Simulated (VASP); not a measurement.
OSZICAR of a VASP run on YN (rock salt):

### OSZICAR
```
       N       E                     dE             d eps       ncg     rms          rms(c)
DAV:   1     0.619735833962E+02    0.61974E+02   -0.88990E+03   704   0.135E+03
DAV:   2    -0.151825106018E+02   -0.77156E+02   -0.70298E+02   888   0.261E+02
DAV:   3    -0.186296815592E+02   -0.34472E+01   -0.34246E+01   900   0.494E+01
DAV:   4    -0.187505424017E+02   -0.12086E+00   -0.12083E+00   900   0.912E+00
DAV:   5    -0.187529824703E+02   -0.24401E-02   -0.24400E-02   904   0.107E+00    0.313E+01
DAV:   6    -0.148785907047E+02    0.38744E+01   -0.20270E+01   820   0.323E+01    0.330E+01
DAV:   7    -0.147085700192E+02    0.17002E+00   -0.14952E+00   860   0.922E+00    0.248E+01
DAV:   8    -0.147038143654E+02    0.47557E-02   -0.31272E-01   836   0.538E+00    0.100E+01
DAV:   9    -0.146895440362E+02    0.14270E-01   -0.49122E-02   816   0.193E+00    0.584E-01
DAV:  10    -0.146897718463E+02   -0.22781E-03   -0.86196E-04   876   0.276E-01    0.562E-01
DAV:  11    -0.146900817404E+02   -0.30989E-03   -0.93249E-04   780   0.335E-01    0.988E-02
DAV:  12    -0.146900624336E+02    0.19307E-04   -0.91329E-05   816   0.893E-02    0.123E-01
DAV:  13    -0.146900622599E+02    0.17368E-06   -0.88624E-06   932   0.253E-02
   1 F= -.14690062E+02 E0= -.14690062E+02  d E =-.146901E+02
       N       E                     dE             d eps       ncg     rms          rms(c)
DAV:   1    -0.147281264616E+02   -0.38064E-01   -0.84596E-01   952   0.788E+00    0.202E+00
DAV:   2    -0.146947681695E+02    0.33358E-01   -0.71194E-02   848   0.232E+00    0.844E-01
DAV:   3    -0.146879632508E+02    0.68049E-02   -0.42005E-02  1076   0.133E+00    0.982E-01
DAV:   4    -0.146882696092E+02   -0.30636E-03   -0.26178E-03   924   0.384E-01    0.660E-01
DAV:   5    -0.146895193322E+02   -0.12497E-02   -0.16358E-03  1132   0.233E-01    0.638E-02
DAV:   6    -0.146895582049E+02   -0.38873E-04   -0.22553E-04  1072   0.110E-01    0.610E-02
DAV:   7    -0.146895759411E+02   -0.17736E-04   -0.24581E-05   864   0.514E-02    0.365E-03
DAV:   8    -0.146895759170E+02    0.24088E-07   -0.16551E-06   708   0.978E-03
   2 F= -.14689576E+02 E0= -.14689576E+02  d E =0.486343E-03
       N       E                     dE             d eps       ncg     rms          rms(c)
DAV:   1    -0.147025480085E+02   -0.12972E-01   -0.24400E-01   964   0.424E+00    0.109E+00
DAV:   2    -0.146929778769E+02    0.95701E-02   -0.19461E-02   828   0.121E+00    0.440E-01
DAV:   3    -0.146910084934E+02    0.19694E-02   -0.11271E-02  1080   0.707E-01    0.511E-01
DAV:   4    -0.146910844888E+02   -0.75995E-04   -0.76587E-04   952   0.207E-01    0.343E-01
DAV:   5    -0.146914255532E+02   -0.34106E-03   -0.45912E-04  1132   0.118E-01    0.320E-02
DAV:   6    -0.146914330950E+02   -0.75418E-05   -0.51857E-05  1080   0.539E-02    0.321E-02
DAV:   7    -0.146914396536E+02   -0.65586E-05   -0.78017E-06  1024   0.260E-02    0.185E-03
DAV:   8    -0.146914396708E+02   -0.17142E-07   -0.36555E-07   436   0.497E-03
   3 F= -.14691440E+02 E0= -.14691439E+02  d E =-.137741E-02
```

Which electronic solver shows in the log?

It is blocked Davidson (ALGO = Normal, or the opening steps of other solvers). The INCAR had ALGO = Normal.

Can the final energy be trusted as converged?

The run converged. It stopped with EDIFF = 1E-6, NELM = 100, NSW = 60 and EDIFFG = -0.01 after 3 ionic steps (optB88-vdW, plane waves, VASP's PBE PAW potentials (set 64)).

The compound is YN in the rock salt structure. This run relaxes it. Symmetry was kept, so distortions that lower it aren't found.
